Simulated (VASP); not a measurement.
Co (space group Fm-3m): computed properties

Calculation: PBE GGA with D3 dispersion (Becke-Johnson damping), VASP's PBE PAW potentials (set 64) (plane waves; VASP).

| Property | Result |
|---|---|
| space group | Fm-3m (225) |
| cell | a = b = c = 3.4763 Å, α = β = γ = 90.00° |
| volume per atom | 10.50 Å^3/atom |
| band gap (over mesh and band path) | none (metal, semimetal or under 0.01 eV) |
| cell moment | 1.61 μB |
| Hill bulk modulus | 235 GPa |
| Hill shear modulus | 1160 kbar |
| Poisson's ratio | 0.288 |
| density | 9.32 g/cm³ |
| C11 | 331 GPa |
| C12 | 187 GPa |
| C44 | 159 GPa |

```
Co
1.0
    0.00000     1.73814     1.73814
    1.73814     0.00000     1.73814
    1.73814     1.73814     0.00000
Co
1
Direct
  0.00000   0.00000   0.00000
```
Starting moments (μB, in the order of the record's atoms Co): 1.6.

Finite-difference elastic constants of metals are sensitive to mesh and smearing; shear constants can be off by tens of GPa.

The structure comes from a measured Co entry (Fm-3m) of the Crystallography Open Database, whose conditions weren't checked. It was relaxed first, which changed the volume by -6 %. Symmetry was kept, so distortions that lower it aren't found.
